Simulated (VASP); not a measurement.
All values below come from PBEsol GGA, VASP's PBE PAW potentials (set 64) (plane waves; VASP 6.6.1).

The input files of a VASP run:

### POSCAR
```
ZrRh
1.0
  3.2506993484   0.0000000000   0.0000000000
  0.0000000000   3.2506993484   0.0000000000
  0.0000000000   0.0000000000   3.2506993484
Zr Rh
1 1
Cartesian
  1.6253496742   1.6253496742   1.6253496742
  0.0000000000   0.0000000000   0.0000000000
```

File KPOINTS:
```
Automatic
0
gamma
 10 10 10
0 0 0
```

INCAR:
```
SYSTEM = ZrRh
PREC = Accurate
ENCUT = 400
EDIFF = 1E-6
NELM = 100
ALGO = Normal
LREAL = .FALSE.
LASPH = .TRUE.
ISMEAR = 1
SIGMA = 0.1
GGA = PS
LMAXMIX = 4
LWAVE = .FALSE.
LCHARG = .FALSE.
IBRION = 2
ISIF = 3
NSW = 60
EDIFFG = -0.01
```

POTCAR, in this order: Zr_sv Rh_pv (PBE.64 set). Program: vasp_std.

What does the run give for the energy per atom (σ→0), volume per atom, band gap (on the k-mesh)?

The energy per atom (σ→0) comes out as -9.362 eV/atom, the band gap (on the k-mesh) is none (metal, semimetal or under 0.01 eV) and the volume per atom is 17.15 Å^3/atom.

**OSZICAR**
```
...
DAV:   1    -0.187262449463E+02   -0.31225E-02   -0.59174E-02  1909   0.271E+00    0.490E-01
DAV:   2    -0.187261143445E+02    0.13060E-03   -0.66148E-02  2190   0.163E+00    0.390E-01
DAV:   3    -0.187232839197E+02    0.28304E-02   -0.21619E-02  2296   0.861E-01    0.676E-02
DAV:   4    -0.187232172041E+02    0.66716E-04   -0.74828E-04  2457   0.221E-01    0.535E-02
DAV:   5    -0.187232282304E+02   -0.11026E-04   -0.44633E-05  2316   0.441E-02    0.215E-02
DAV:   6    -0.187232336572E+02   -0.54267E-05   -0.24001E-05  2824   0.245E-02    0.791E-03
DAV:   7    -0.187232332839E+02    0.37328E-06   -0.84492E-07  1092   0.808E-03
   3 F= -.18723233E+02 E0= -.18724154E+02  d E =-.331995E-04
```

The structure comes from a computed database's ZrRh entry (Pm-3m); how it stands against other phases isn't given here. This run relaxes it. Symmetry was kept, so distortions that lower it aren't found. The start is the result of an earlier pass. The electron count is odd and the run is not spin-polarised, which forces a metal.
